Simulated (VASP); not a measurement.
```yaml
crystal:
  lattice:
    - [0.00000, 2.68090, 2.68090]
    - [2.68090, 0.00000, 2.68090]
    - [2.68090, 2.68090, 0.00000]
  atoms:
    - { symbol: Ce, position: [0.00000, 0.00000, 0.00000] }
    - { symbol: O, position: [0.25000, 0.25000, 0.25000] }
    - { symbol: O, position: [0.75000, 0.75000, 0.75000] }
```

Calculation: LDA (Ceperley-Alder, Perdew-Zunger), VASP's LDA PAW potentials (set 64) (plane waves; VASP). Run with 600 eV cut-off, 10×10×10 Γ-centred mesh, Gaussian smearing of 0.050 eV, potentials Ce O.

Stress in GPa, positive for a compressed cell; the cube axes lie along x, y and z, and the ions stay on their sites.

```csv
strain,σxx,σyy,σzz
none,0.03,0.03,0.03
"εxx = +0.5 %, εyy = +0.5 %",-2.43,-2.43,-1.19
"εxx = -0.5 %, εyy = -0.5 %",2.52,2.52,1.24
"εxx = +1.0 %, εyy = +1.0 %",-4.73,-4.73,-2.28
"εxx = -1.0 %, εyy = -1.0 %",5.14,5.14,2.56
"εxx = +1.5 %, εyy = +1.5 %",-6.97,-6.97,-3.34
"εxx = -1.5 %, εyy = -1.5 %",7.89,7.89,3.98
"εxx = +2.0 %, εyy = +2.0 %",-9.05,-9.05,-4.28
"εxx = -2.0 %, εyy = -2.0 %",10.73,10.73,5.45
```

Task: Fit C11 and C12 to these rows, and predict the stress for εxx = -3.0 %, εyy = -3.0 %.

Result: Least squares on Δσ_i = −C11 ε_i − C12 (ε_j + ε_k) over all components shown gives C11 = 373 GPa and C12 = 122 GPa, and so σxx, σyy, σzz = 14.87, 14.87, 7.33 GPa. The run gave 16.94, 16.94, 8.86 GPa; the difference holds the non-linear terms and numerical noise.

Left out are shears, moved atoms, failed runs and, from the fit, strains over 2.5 %.

The compound is CeO2 in the fluorite structure. The run is not spin-polarised, so no magnetic state was tried.
